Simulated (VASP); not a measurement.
# Sc on the Fe site in a supercell of Fe, part 2 of 4

Aim: the formation energy and local structure of Sc on the Fe site in Fe.

VASP 6.6.1, plane waves and PAW; the level of theory is named at each step.

So far. Step 2 (The host at zero pressure): The run ended after 4 ionic steps, 0.053 eV below its first step, once forces and stress met EDIFFG = -0.02. The relaxed cell has a = 2.784 Å (conventional setting).

### Step 3. Relax the host again, on a new basis

Level of this step: PBEsol, spin-polarised from a ferromagnetic start (one magnetic atom a cell); plane waves and PAW (Fe) (VASP).

The volume changed by more than 5 %, so the plane waves of the start no longer fit; a second relaxation removes that error.

INCAR reads:

```
SYSTEM = Fe
PREC = Accurate
ENCUT = 350
EDIFF = 1E-06
NELM = 120
ISMEAR = 1
SIGMA = 0.15
LREAL = .FALSE.
ALGO = Normal
GGA = PS
NBANDS = 12
ISPIN = 2
MAGMOM = 3
LMAXMIX = 4
LORBIT = 11
LWAVE = .FALSE.
LCHARG = .FALSE.
KPAR = 8
IBRION = 2
NSW = 30
ISIF = 3
EDIFFG = -0.02
POTIM = 0.4
```

POSCAR reads:

```
Fe
1.0
   -1.3919699782      1.3919699782      1.3919699782
    1.3919699782     -1.3919699782      1.3919699782
    1.3919699782      1.3919699782     -1.3919699782
Fe
1
Direct
    0.0000000000      0.0000000000      0.0000000000
```

KPOINTS reads:

```
Automatic mesh
0
Gamma
16 16 16
0 0 0
```

PAW data sets: Fe (PBE family, release 64).

Run with:

```bash
mpirun -np 8 vasp_std
```

Output:

```text
[banner, memory and clock lines left out]
running    8 mpi-ranks, on    1 nodes
 distrk:  each k-point on    1 cores,    8 groups
 distr:  one band on    1 cores,    1 groups

 POSCAR found type information on POSCAR Fe
 POSCAR found :  1 types and       1 ions
 [... a notice as in an earlier step ...]

 [... a notice as in an earlier step ...]

 LDA part: xc-table for (Slater+PW92), standard interpolation
 POSCAR, INCAR and KPOINTS ok, starting setup
 FFT: planning ... GRIDC
 FFT: planning ... GRID_SOFT
 FFT: planning ... GRID
 WAVECAR not read
 entering main loop
       N       E                     dE             d eps       ncg     rms          rms(c)
DAV:   1     0.137563420327E+02    0.13756E+02   -0.31154E+03  7772   0.615E+02
DAV:   2    -0.949754066122E+01   -0.23254E+02   -0.21543E+02  7280   0.112E+02
DAV:   3    -0.994855764228E+01   -0.45102E+00   -0.44945E+00  8068   0.178E+01
DAV:   4    -0.994997657731E+01   -0.14189E-02   -0.14188E-02  7776   0.905E-01
DAV:   5    -0.994998495051E+01   -0.83732E-05   -0.83723E-05  8028   0.705E-02    0.128E+01
DAV:   6    -0.898243082812E+01    0.96755E+00   -0.10285E+01  7812   0.424E+01    0.487E+00
DAV:   7    -0.893604552709E+01    0.46385E-01   -0.45773E-01  8104   0.880E+00    0.309E+00
DAV:   8    -0.892630865290E+01    0.97369E-02   -0.52418E-03  8340   0.457E-01    0.136E+00
DAV:   9    -0.891801295859E+01    0.82957E-02   -0.55333E-03  9220   0.398E-01    0.258E-01
DAV:  10    -0.891795217171E+01    0.60787E-04   -0.45321E-04  7840   0.258E-01    0.794E-02
DAV:  11    -0.891795677495E+01   -0.46032E-05   -0.80674E-05  7896   0.944E-02    0.296E-02
DAV:  12    -0.891795668635E+01    0.88594E-07   -0.20817E-06  7544   0.175E-02
   1 F= -.89179567E+01 E0= -.89177927E+01  d E =-.891796E+01  mag=     2.1017
 curvature:   0.00 expect dE= 0.000E+00 dE for cont linesearch  0.000E+00
 trial: gam= 0.00000 g(F)=  0.704E-64 g(S)=  0.308E-06 ort = 0.000E+00 (trialstep = 0.100E+01)
 search vector abs. value=  0.308E-06
 reached required accuracy - stopping structural energy minimisation
```

Wall time 2.4 s (8 MPI ranks of Intel Xeon Platinum 8488C (Sapphire Rapids), shared host); peak memory 0.96 GiB.

Parts of OUTCAR (step 3):

```text
  LATTYP: Found a body centered cubic cell.
 ALAT       =     2.7839399564

The static configuration has the point symmetry O_h .

 Found    145 irreducible k-points:

   ENCUT  =  350.0 eV  25.72 Ry    5.07 a.u.   3.68  3.68  3.68*2*pi/ulx,y,z

   NELECT =       8.0000    total number of electrons

 E-fermi :   6.2448

 spin component 1
 k-point     1 :       0.0000    0.0000    0.0000
  band No.  band energies     occupation
    ...
      2       3.8048      1.00000
      3       3.8048      1.00000
      4       3.8048      1.00000
      5       5.2013      1.00000
      6       5.2013      1.00000
      7      31.6433      0.00000
      8      31.6433      0.00000
      9      31.6433      0.00000
     10      37.1011      0.00000
     11      37.1011      0.00000
    ...

 k-point     2 :       0.0625    0.0000    0.0000
  band No.  band energies     occupation
    ...
      2       3.7565      1.00000
      3       3.8010      1.00000
      4       3.8996      1.00000
      5       5.1524      1.00000
      6       5.2057      1.00000
      7      30.6177      0.00000
      8      31.4187      0.00000
      9      31.5525      0.00000
     10      36.5109      0.00000
     11      37.5244      0.00000
    ...

 k-point     3 :       0.1250    0.0000    0.0000
  band No.  band energies     occupation
    ...
      2       3.6198      1.00000
      3       3.7714      1.00000
      4       4.1742      1.00000
      5       5.0461      1.00000
      6       5.2187      1.00000
      7      28.3115      0.00000
      8      30.6061      0.00000
      9      31.3296      0.00000
     10      35.3821      0.00000
     11      36.1725      0.00000
    ...

 k-point     4 :       0.1875    0.0000    0.0000
  band No.  band energies     occupation
    ...
      2       3.4199      1.00000
      3       3.6943      1.00000
      4       4.6020      1.00000
      5       4.9786      1.00000
      6       5.2430      1.00000
      7      25.5006      0.00000
      8      29.3078      0.00000
      9      31.0685      0.00000
     10      33.2515      0.00000
     11      35.2450      0.00000
    ...

  Total       -0.0016308     -0.0016308     -0.0016308      0.0000000      0.0000000     -0.0000000
  in kB       -0.2421915     -0.2421915     -0.2421915      0.0000000      0.0000000     -0.0000000
  external PRESSURE =      -0.2421915 kB  Pullay stress =       0.0000000 kB

 POSITION                                       TOTAL-FORCE (eV/Angst)
 -----------------------------------------------------------------------------------
      0.00000      0.00000      0.00000         0.000000      0.000000      0.000000
 -----------------------------------------------------------------------------------
    total drift:                                0.000000      0.000000     -0.000000

  FREE ENERGIE OF THE ION-ELECTRON SYSTEM (eV)
  ---------------------------------------------------
  free  energy   TOTEN  =        -8.9179566864 eV

  energy  without entropy=       -8.9174646852  energy(sigma->0) =       -8.91779269

 total charge
# of ion       s       p       d       tot
------------------------------------------
    1        0.513   0.592   6.276   7.381

 magnetization (x)
# of ion       s       p       d       tot
------------------------------------------
    1       -0.013  -0.047   2.139   2.079

[... 6 parts as in an earlier step ...]

[... 10 further parts left out ...]
```

CONTCAR:

```
Fe
   1.00000000000000
    -1.3919699781999999    1.3919699781999999    1.3919699781999999
     1.3919699781999999   -1.3919699781999999    1.3919699781999999
     1.3919699781999999    1.3919699781999999   -1.3919699781999999
  Fe
     1
Direct
     0.0000000000000000    0.0000000000000000    0.0000000000000000
```

Little changed from the start: no atom moved by 0.005 Å and no cell edge by 0.1 %.

This step gave:

| Quantity | Value |
| --- | --- |
| electronic cycles | 12 |
| free energy (TOTEN) | -8.918 eV |
| energy at zero smearing | -8.918 eV |
| Fermi energy | 6.245 eV |
| moment of the cell, from the last line of the log | 2.102 μB |

The start already met the threshold, so nothing moved.

### Step 4. The supercell without the defect

This step: PBEsol, spin-polarised from a ferromagnetic start; plane waves and PAW (Fe) (VASP 6.6.1).

System of this step: Fe. The cell holds 54 atoms: 54 Fe. Its edges and angles: a = 8.352 Å, b = 8.352 Å, c = 8.352 Å, α = 90.0°, β = 90.0°, γ = 90.0°. It derives from Fe.

The same cell, mesh and cutoff without the defect give the energy to subtract and, in a gapped host, the band edges to count from, so that most errors cancel.

INCAR reads:

```
SYSTEM = Fe
PREC = Normal
ENCUT = 300
EDIFF = 1E-05
NELM = 120
ISMEAR = 1
SIGMA = 0.2
LREAL = Auto
ALGO = Fast
GGA = PS
ISPIN = 2
MAGMOM = 3 3 3 3 3 3 3 3 3 3 3 3 3 3 3 3 3 3 3 3 3 3 3 3 3 3 3 3 3 3 3 3 3 3 3 3 3 3 3 3 3 3 3 3 3 3 3 3 3 3 3 3 3 3
NBANDS = 358
LMAXMIX = 4
LORBIT = 11
LWAVE = .FALSE.
LCHARG = .FALSE.
KPAR = 4
NCORE = 2
```

POSCAR reads:

```
Fe
1.0
    8.3518198692      0.0000000000      0.0000000000
    0.0000000000      8.3518198692      0.0000000000
    0.0000000000      0.0000000000      8.3518198692
Fe
54
Direct
    0.0000000000      0.0000000000      0.0000000000
    0.3333333333      0.0000000000      0.0000000000
    0.6666666667      0.0000000000      0.0000000000
    0.0000000000      0.3333333333      0.0000000000
    0.0000000000      0.0000000000      0.3333333333
    0.1666666667      0.1666666667      0.1666666667
    0.3333333333      0.3333333333      0.0000000000
    0.3333333333      0.0000000000      0.3333333333
    0.5000000000      0.1666666667      0.1666666667
    0.6666666667      0.3333333333      0.0000000000
    0.6666666667      0.0000000000      0.3333333333
    0.8333333333      0.1666666667      0.1666666667
    0.0000000000      0.6666666667      0.0000000000
    0.0000000000      0.3333333333      0.3333333333
    0.1666666667      0.5000000000      0.1666666667
    0.3333333333      0.6666666667      0.0000000000
    0.0000000000      0.0000000000      0.6666666667
    0.1666666667      0.1666666667      0.5000000000
    0.3333333333      0.3333333333      0.3333333333
    0.5000000000      0.5000000000      0.1666666667
    0.6666666667      0.6666666667      0.0000000000
    0.3333333333      0.0000000000      0.6666666667
    0.5000000000      0.1666666667      0.5000000000
    0.6666666667      0.3333333333      0.3333333333
    0.8333333333      0.5000000000      0.1666666667
    0.6666666667      0.0000000000      0.6666666667
    0.8333333333      0.1666666667      0.5000000000
    0.0000000000      0.6666666667      0.3333333333
    0.1666666667      0.8333333333      0.1666666667
    0.0000000000      0.3333333333      0.6666666667
    0.1666666667      0.5000000000      0.5000000000
    0.3333333333      0.6666666667      0.3333333333
    0.5000000000      0.8333333333      0.1666666667
    0.1666666667      0.1666666667      0.8333333333
    0.3333333333      0.3333333333      0.6666666667
    0.5000000000      0.5000000000      0.5000000000
    0.6666666667      0.6666666667      0.3333333333
    0.8333333333      0.8333333333      0.1666666667
    0.5000000000      0.1666666667      0.8333333333
    0.6666666667      0.3333333333      0.6666666667
    0.8333333333      0.5000000000      0.5000000000
    0.8333333333      0.1666666667      0.8333333333
    0.0000000000      0.6666666667      0.6666666667
    0.1666666667      0.8333333333      0.5000000000
    0.1666666667      0.5000000000      0.8333333333
    0.3333333333      0.6666666667      0.6666666667
    0.5000000000      0.8333333333      0.5000000000
    0.5000000000      0.5000000000      0.8333333333
    0.6666666667      0.6666666667      0.6666666667
    0.8333333333      0.8333333333      0.5000000000
    0.8333333333      0.5000000000      0.8333333333
    0.1666666667      0.8333333333      0.8333333333
    0.5000000000      0.8333333333      0.8333333333
    0.8333333333      0.8333333333      0.8333333333
```

KPOINTS reads:

```
Automatic mesh
0
Monkhorst-Pack
4 4 4
0 0 0
```

Run with:

```bash
mpirun -np 8 vasp_std
```

Output:

```text
[banner, memory and clock lines left out]
running    8 mpi-ranks, on    1 nodes
 distrk:  each k-point on    2 cores,    4 groups
 distr:  one band on    2 cores,    1 groups

 POSCAR found type information on POSCAR Fe
 POSCAR found :  1 types and      54 ions
 [... a notice as in an earlier step ...]

 LDA part: xc-table for (Slater+PW92), standard interpolation
 POSCAR, INCAR and KPOINTS ok, starting setup
 FFT: planning ... GRIDC
 FFT: planning ... GRID_SOFT
 FFT: planning ... GRID
 WAVECAR not read
 entering main loop
       N       E                     dE             d eps       ncg     rms          rms(c)
DAV:   1     0.309206198637E+04    0.30921E+04   -0.11530E+05  5744   0.105E+03
DAV:   2    -0.169260747096E+03   -0.32613E+04   -0.29791E+04  5728   0.292E+02
DAV:   3    -0.522458730823E+03   -0.35320E+03   -0.27737E+03  5728   0.123E+02
DAV:   4    -0.537341186407E+03   -0.14882E+02   -0.14579E+02  6248   0.322E+01
DAV:   5    -0.537472089727E+03   -0.13090E+00   -0.13074E+00  6232   0.302E+00    0.932E+01
RMM:   6    -0.477376163435E+03    0.60096E+02   -0.36697E+02  5892   0.567E+01    0.398E+01
RMM:   7    -0.481731574539E+03   -0.43554E+01   -0.34569E+01  5963   0.179E+01    0.292E+01
RMM:   8    -0.482059648503E+03   -0.32807E+00   -0.47360E+00  6044   0.285E+00    0.106E+01
RMM:   9    -0.481878510258E+03    0.18114E+00   -0.11450E+00  6104   0.245E+00    0.276E+00
RMM:  10    -0.481900055828E+03   -0.21546E-01   -0.18180E-01  6148   0.101E+00    0.880E-01
RMM:  11    -0.481906430291E+03   -0.63745E-02   -0.25376E-02  6215   0.348E-01    0.284E-01
RMM:  12    -0.481906881385E+03   -0.45109E-03   -0.35487E-03  6235   0.118E-01    0.147E-01
RMM:  13    -0.481907135162E+03   -0.25378E-03   -0.55452E-04  6234   0.582E-02    0.678E-02
RMM:  14    -0.481907128573E+03    0.65890E-05   -0.20338E-04  6248   0.390E-02    0.169E-02
RMM:  15    -0.481907135959E+03   -0.73863E-05   -0.41009E-05  4767   0.109E-02
   1 F= -.48190714E+03 E0= -.48192531E+03  d E =0.545251E-01  mag=   114.6043
```

It took 72 s on 8 MPI ranks; peak memory 3.3 GiB.

(Part 2 of 4 ends here.)

[Lines on the potential files, build, host, timing and source positions are cut from VASP's logs without a mark.]

[Logs are printed without paths, hosts, clocks, repeated set-up lines and the standing remarks that a program may print on its own settings, such as how far it seeks lower states.]

[Hosts, paths, dates, database ids (printed as entryN), source tags and the programs' standing remarks are cut or masked in the printed files.]

[In band tables of VASP the shares of atoms and orbitals are scaled to a sum of 1 inside the atoms' spheres.]

[Runs that stopped without an error message from VASP are left out.]
